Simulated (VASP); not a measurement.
Output of a VASP run:

OUTCAR:
```
 ion  position               nearest neighbor table
   1  0.000  0.000  0.000-   2 2.70   3 2.70   3 2.81   2 2.81   3 2.81   3 2.81   3 2.81   2 2.81
                             2 2.81   2 2.81
   2  0.392  0.392  0.000-   3 1.49   1 2.70   1 2.81   1 2.81   1 2.81   1 2.81
   3  0.608  0.608  0.000-   2 1.49   1 2.70   1 2.81   1 2.81   1 2.81   1 2.81
  LATTYP: Found a body centered tetragonal cell.
 ALAT       =     3.8307180000
 C/A-ratio  =     1.7973377315
 Subroutine PRICEL returns:
 Original cell was already a primitive cell.
 Subroutine GETGRP returns: Found 16 space group operations
The static configuration has the point symmetry D_4h.
The dynamic configuration has the point symmetry D_4h.
 Subroutine INISYM returns: Found 16 space group operations
 Subroutine IBZKPT returns following result:
 Found    163 irreducible k-points:

 Following reciprocal coordinates:
            Coordinates               Weight
  0.000000  0.000000  0.000000      1.000000
  0.083333  0.000000 -0.000000      8.000000
  0.166667  0.000000  0.000000      8.000000
  0.250000  0.000000 -0.000000      8.000000
  0.333333  0.000000  0.000000      8.000000
  0.416667  0.000000 -0.000000      8.000000
  0.500000  0.000000 -0.000000      4.000000
  0.083333  0.083333 -0.000000      8.000000
  0.166667  0.083333  0.000000     16.000000
  0.250000  0.083333 -0.000000     16.000000
  0.333333  0.083333  0.000000     16.000000
  0.416667  0.083333 -0.000000     16.000000
  0.500000  0.083333 -0.000000     16.000000
 -0.416667  0.083333  0.000000     16.000000
 -0.333333  0.083333  0.000000     16.000000
 -0.250000  0.083333  0.000000     16.000000
 -0.166667  0.083333  0.000000     16.000000
 -0.083333  0.083333  0.000000      4.000000
  0.166667  0.166667 -0.000000      8.000000
  0.250000  0.166667 -0.000000     16.000000
  0.333333  0.166667  0.000000     16.000000
  0.416667  0.166667 -0.000000     16.000000
  0.500000  0.166667  0.000000     16.000000
 -0.416667  0.166667  0.000000     16.000000
 -0.333333  0.166667  0.000000     16.000000
 -0.250000  0.166667  0.000000     16.000000
 -0.166667  0.166667  0.000000      4.000000
  0.250000  0.250000 -0.000000      8.000000
  0.333333  0.250000  0.000000     16.000000
  0.416667  0.250000 -0.000000     16.000000
  0.500000  0.250000 -0.000000     16.000000
 -0.416667  0.250000  0.000000     16.000000
 -0.333333  0.250000 -0.000000     16.000000
 -0.250000  0.250000  0.000000      4.000000
  0.333333  0.333333  0.000000      8.000000
  0.416667  0.333333  0.000000     16.000000
  0.500000  0.333333  0.000000     16.000000
 -0.416667  0.333333  0.000000     16.000000
 -0.333333  0.333333  0.000000      4.000000
  0.416667  0.416667 -0.000000      8.000000
   k-points           NKPTS =    163   k-points in BZ     NKDIM =    163   number of bands    NBANDS=     15
   number of dos      NEDOS =    301   number of ions     NIONS =      3
   total plane-waves  NPLWV =  27000
   dimension x,y,z NGX =    30 NGY =   30 NGZ =   30
   dimension x,y,z NGXF=    60 NGYF=   60 NGZF=   60
   ions per type =               1   2
   PREC   = accura    normal or accurate (medium, high low for compatibility)
   ISTART =      0    job   : 0-new  1-cont  2-samecut
   ICHARG =      2    charge: 1-file 2-atom 10-const
   ISPIN  =      1    spin polarized calculation?
   LNONCOLLINEAR =      F non collinear calculations
   LSORBIT =      F    spin-orbit coupling
   INIWAV =      1    electr: 0-lowe 1-rand  2-diag
   ENCUT  =  400.0 eV  29.40 Ry    5.42 a.u.   7.14  7.14  7.14*2*pi/ulx,y,z
   NELM   =    100;   NELMIN=  2; NELMDL= -5     # of ELM steps
   EDIFF  = 0.1E-05   stopping-criterion for ELM
   LREAL  =      F    real-space projection
   NLSPLINE    = F    spline interpolate recip. space projectors
   LMAXMIX     =    4 max onsite mixed and CHGCAR
   VOSKOWN=      0    Vosko Wilk Nusair interpolation
   EDIFFG = 0.1E-04   stopping-criterion for IOM
...
```

File OSZICAR:
```
       N       E                     dE             d eps       ncg     rms          rms(c)
DAV:   1     0.108617683347E+03    0.10862E+03   -0.10338E+04  4905   0.112E+03
DAV:   2    -0.163211060248E+02   -0.12494E+03   -0.12179E+03  6456   0.243E+02
DAV:   3    -0.210429554679E+02   -0.47218E+01   -0.47132E+01  6847   0.543E+01
DAV:   4    -0.211058042005E+02   -0.62849E-01   -0.62838E-01  6278   0.553E+00
DAV:   5    -0.211077898693E+02   -0.19857E-02   -0.19856E-02  7007   0.663E-01    0.940E+00
DAV:   6    -0.196294746646E+02    0.14783E+01   -0.61998E+00  5856   0.158E+01    0.497E+00
DAV:   7    -0.195024793040E+02    0.12700E+00   -0.21903E-01  5710   0.410E+00    0.242E+00
DAV:   8    -0.194601526140E+02    0.42327E-01   -0.72116E-02  6227   0.250E+00    0.313E-01
DAV:   9    -0.194601168930E+02    0.35721E-04   -0.64796E-03  5856   0.602E-01    0.991E-02
DAV:  10    -0.194600982545E+02    0.18638E-04   -0.68124E-04  6339   0.194E-01    0.268E-02
DAV:  11    -0.194601170498E+02   -0.18795E-04   -0.69474E-05  6157   0.610E-02    0.101E-02
DAV:  12    -0.194601166381E+02    0.41169E-06   -0.13604E-05  6458   0.220E-02    0.255E-03
DAV:  13    -0.194601165572E+02    0.80913E-07   -0.10530E-06  3705   0.707E-03
   1 F= -.19460117E+02 E0= -.19460117E+02  d E =-.890082E-11
```

**OUTCAR**
```
------------------------ aborting loop because EDIFF is reached ----------------------------------------
  FORCE on cell =-STRESS in cart. coord.  units (eV):
  Direction    XX          YY          ZZ          XY          YZ          ZX
  --------------------------------------------------------------------------------------
  Total       -2.7528685     -2.7528685     -3.0032818      0.0000000      0.0000000      0.0000000
  in kB      -87.3083562    -87.3083562    -95.2503146      0.0000000      0.0000000      0.0000000
  external PRESSURE =     -89.9556757 kB  Pullay stress =       0.0000000 kB
  volume of cell :       50.52
      direct lattice vectors                 reciprocal lattice vectors
    -1.915359000  1.915359000  3.442547000     0.000000000  0.261047668  0.145241300
     1.915359000 -1.915359000  3.442547000     0.261047668  0.000000000  0.145241300
     1.915359000  1.915359000 -3.442547000     0.261047668  0.261047668  0.000000000
  FREE ENERGIE OF THE ION-ELECTRON SYSTEM (eV)
  ---------------------------------------------------
  free  energy   TOTEN  =       -19.4601165572 eV

  energy  without entropy=      -19.4601165571  energy(sigma->0) =      -19.46011656
```
(Selected blocks of OUTCAR.)

### POSCAR
```
BaO2
1
   -1.9153590000     1.9153590000     3.4425470000
    1.9153590000    -1.9153590000     3.4425470000
    1.9153590000     1.9153590000    -3.4425470000
Ba O
1 2
Direct
  0.0000000000   0.0000000000   0.0000000000
  0.3916600000   0.3916600000   0.0000000000
  0.6083400000   0.6083400000   0.0000000000
```

**Question.** Reconstruct the remaining input files.

**Answer.** This is not unique; one that fits is the input of the run itself, LDA (Ceperley-Alder, Perdew-Zunger), plane waves, VASP's LDA PAW potentials (set 64).

**INCAR**
```
SYSTEM = BaO2
ISMEAR = -1   # Fermi-Dirac
ISIF = 2
LREAL = F
ENCUT = 400   # plane-wave cut-off (eV)
LMAXMIX = 4   # l cut-off of mixed one-centre charges
LWAVE = F
SIGMA = 0.02   # width (eV)
EDIFF = 1E-6   # SCF stop (eV)
LCHARG = F
PREC = Accurate
ALGO = Normal   # blocked Davidson
LASPH = T   # aspherical one-centre terms
NELM = 100   # most electronic steps
```

KPOINTS:
```
Automatic mesh
0
Gamma
12 12 12
0 0 0
```

POTCAR, in this order: Ba_sv O (LDA.64 set). Program: vasp_std.

At this cut-off the stress carries a Pulay error, which pulls relaxed volumes low.

The structure comes from a computed database's BaO2 entry; how it stands against other phases isn't given here. The cell was not relaxed at this level. The run is one of a series of settings (GGA removed, POTCAR Ba_sv O (LDA.64 set) against the base run), some of them coarse on purpose.
